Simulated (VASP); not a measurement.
Computed with r2SCAN meta-GGA, VASP's PBE PAW potentials (set 64) (plane waves; VASP).

VASP input:

**KPOINTS**
```
Automatic
0
G
4 4 4
0 0 0
```

### POSCAR
```
CsSnI3
1
    6.1810189688     0.0000000000     0.0000000000
    0.0000000000     6.1810189688     0.0000000000
    0.0000000000     0.0000000000     6.1810189688
Cs Sn I
1 1 3
Direct
  0.0000000000   0.0000000000   0.0000000000
  0.5000000000   0.5000000000   0.5000000000
  0.5000000000   0.0000000000   0.5000000000
  0.0000000000   0.5000000000   0.5000000000
  0.5000000000   0.5000000000   0.0000000000
```

INCAR:
```
ALGO  =  Normal
EDIFF  =  1E-7
ENCUT  =  520
ISIF  =  2
ISMEAR  =  0
LASPH  =  .TRUE.
LCHARG  =  .FALSE.
LMAXMIX  =  4
LMIXTAU  =  .TRUE.
LREAL  =  .FALSE.
LWAVE  =  .FALSE.
METAGGA  =  R2SCAN
NELM  =  100
PREC  =  Accurate
SIGMA  =  0.05
SYSTEM  =  CsSnI3
```

POTCAR, in this order: Cs_sv Sn_d I (PBE.64 set). Program: vasp_std.

The resulting files:

File OSZICAR:
```
       N       E                     dE             d eps       ncg     rms          rms(c)
DAV:   1     0.229175893557E+03    0.22918E+03   -0.18664E+04   520   0.155E+03
DAV:   2    -0.946633837553E+02   -0.32384E+03   -0.31761E+03   626   0.308E+02
DAV:   3    -0.134789642615E+03   -0.40126E+02   -0.39488E+02   616   0.123E+02
DAV:   4    -0.136327935485E+03   -0.15383E+01   -0.15272E+01   652   0.281E+01
DAV:   5    -0.136376106635E+03   -0.48171E-01   -0.48144E-01   788   0.462E+00    0.488E+00
DAV:   6    -0.132253936463E+03    0.41222E+01   -0.13153E+00   642   0.119E+01    0.406E+00
DAV:   7    -0.127078987075E+03    0.51749E+01   -0.15962E+00   548   0.705E+00    0.142E+00
DAV:   8    -0.128075248325E+03   -0.99626E+00   -0.50457E-01   614   0.438E+00    0.419E-01
DAV:   9    -0.128576835798E+03   -0.50159E+00   -0.21513E-01   562   0.302E+00    0.538E-01
DAV:  10    -0.128560680134E+03    0.16156E-01   -0.25536E-01   524   0.482E+00    0.404E-01
DAV:  11    -0.128494044833E+03    0.66635E-01   -0.12237E-01   524   0.327E+00    0.159E-01
DAV:  12    -0.128592724620E+03   -0.98680E-01   -0.13605E-01   522   0.323E+00    0.264E-01
DAV:  13    -0.128590406943E+03    0.23177E-02   -0.12532E-02   532   0.962E-01    0.109E-01
DAV:  14    -0.128616994239E+03   -0.26587E-01   -0.11080E-02   538   0.975E-01    0.552E-02
DAV:  15    -0.128616888163E+03    0.10608E-03   -0.42165E-03   564   0.579E-01    0.416E-02
DAV:  16    -0.128616424094E+03    0.46407E-03   -0.11448E-03   548   0.267E-01    0.596E-02
DAV:  17    -0.128618418164E+03   -0.19941E-02   -0.10125E-03   526   0.307E-01    0.347E-02
DAV:  18    -0.128618595064E+03   -0.17690E-03   -0.38296E-04   630   0.166E-01    0.234E-02
DAV:  19    -0.128618597083E+03   -0.20188E-05   -0.16926E-05   590   0.227E-02    0.309E-02
DAV:  20    -0.128618515202E+03    0.81881E-04   -0.42152E-05   536   0.532E-02    0.366E-02
DAV:  21    -0.128618609397E+03   -0.94195E-04   -0.55049E-05   532   0.627E-02    0.532E-02
DAV:  22    -0.128618616043E+03   -0.66461E-05   -0.96955E-06   540   0.329E-02    0.545E-02
DAV:  23    -0.128618615957E+03    0.85837E-07   -0.65895E-07   628   0.694E-03
   1 F= -.12861862E+03 E0= -.12861862E+03  d E =-.263395E-08
```

### OUTCAR
```
------------------------ aborting loop because EDIFF is reached ----------------------------------------
  FORCE on cell =-STRESS in cart. coord.  units (eV):
  Direction    XX          YY          ZZ          XY          YZ          ZX
  --------------------------------------------------------------------------------------
  Total        0.7994724      0.7994724      0.7994724      0.0000000      0.0000000      0.0000000
  in kB        5.4241767      5.4241767      5.4241767      0.0000000      0.0000000      0.0000000
  external PRESSURE =       5.4241767 kB  Pullay stress =       0.0000000 kB
  volume of cell :      236.15
      direct lattice vectors                 reciprocal lattice vectors
     6.181018969  0.000000000  0.000000000     0.161785622  0.000000000  0.000000000
     0.000000000  6.181018969  0.000000000     0.000000000  0.161785622  0.000000000
     0.000000000  0.000000000  6.181018969     0.000000000  0.000000000  0.161785622
 POSITION                                       TOTAL-FORCE (eV/Angst)
 -----------------------------------------------------------------------------------
      0.00000      0.00000      0.00000         0.000000      0.000000      0.000000
      3.09051      3.09051      3.09051         0.000000      0.000000      0.000000
      3.09051      0.00000      3.09051         0.000000      0.000000      0.000000
      0.00000      3.09051      3.09051         0.000000      0.000000      0.000000
      3.09051      3.09051      0.00000         0.000000      0.000000      0.000000
 -----------------------------------------------------------------------------------
    total drift:                                0.000000     -0.000000     -0.000000
  FREE ENERGIE OF THE ION-ELECTRON SYSTEM (eV)
  ---------------------------------------------------
  free  energy   TOTEN  =      -128.6186159575 eV

  energy  without entropy=     -128.6186159548  energy(sigma->0) =     -128.61861596
```
(Selected blocks of OUTCAR.)

The compound is CsSnI3 in the cubic perovskite structure, the ideal cubic form; the compound distorts at low or room temperature. The forces vanish by symmetry, but a pressure of 5.4 kB remains, so the cell isn't fully relaxed at these settings.
